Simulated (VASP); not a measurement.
VASP runs on SnO (litharge) share one base input (PBE GGA, plane waves, VASP's PBE PAW potentials (set 64)) and change the settings named in each case.

INCAR:
```
# general
SYSTEM  = SnO
PREC    = Accurate
ENCUT   = 520   # plane-wave cut-off (eV)
LREAL   = .False.
LASPH   = .True.   # aspherical one-centre terms

# electronic loop
EDIFF   = 1E-6   # SCF stop (eV)
NELM    = 100   # most electronic steps
ALGO    = Normal
LMAXMIX = 4   # l cut-off of mixed one-centre charges

# smearing
ISMEAR  = 0   # Gaussian
SIGMA   = 0.05   # width (eV)

# functional
GGA     = PE

# ions
ISIF    = 2

# output
LWAVE   = .False.
LCHARG  = .False.
```

File POSCAR:
```
SnO
3.8949140
  1.0000000000   0.0000000000   0.0000000000
  0.0000000000   0.9804817257   0.0000000000
  0.0000000000   0.0000000000   1.2141854737
Sn O
2 2
Cartesian
  0.5000000000   0.0000000000   0.9252093309
  0.0000000000   0.4902408628   0.2889761427
  0.5000000000   0.4902408628   0.0000000000
  0.0076060000   0.0000000000   0.0000000000
```

File KPOINTS:
```
Automatic mesh
0
Gamma
5 5 4
0 0 0
```

POTCAR, in this order: Sn_d O (PBE.64 set). Program: vasp_std.

| change | E(σ→0) (eV/atom) | pressure (GPa) | largest force (eV/Å) | irreducible k-points |
|---|---|---|---|---|
| base run | -5.6670 | 3.48 | 0.545 | 33 |
| KPOINTS 2×2×2 Monkhorst-Pack mesh | -5.6239 | 4.24 | 0.731 | 2 |
| KPOINTS 5×5×4 Monkhorst-Pack mesh | -5.6671 | 3.47 | 0.544 | 30 |
| KPOINTS 6×6×5 Monkhorst-Pack mesh | ? | ? | ? | 45 |
| KPOINTS 7×7×6 Monkhorst-Pack mesh | -5.6676 | 3.44 | 0.547 | 84 |

What belongs in the gaps?

- KPOINTS 6×6×5 Monkhorst-Pack mesh, E(σ→0) (eV/atom): -5.6675
- KPOINTS 6×6×5 Monkhorst-Pack mesh, pressure (GPa): 3.43
- KPOINTS 6×6×5 Monkhorst-Pack mesh, largest force (eV/Å): 0.550

Unless said otherwise, spin-orbit coupling is left out, though it shifts the bands of the heavy elements here.

Left out are runs that ran out of time, are held back, or changed the cell or the kind of run, fixed moments of cells without a moment, rows past the twelfth, gaps on odd meshes, pressures of charged cells and columns that move by less than the noise.

The compound is SnO in a distorted litharge structure: the cell is strained, so that a and b differ, and one O atom is moved off its site along a. The cell was not relaxed at this level, forces remain on its atoms.
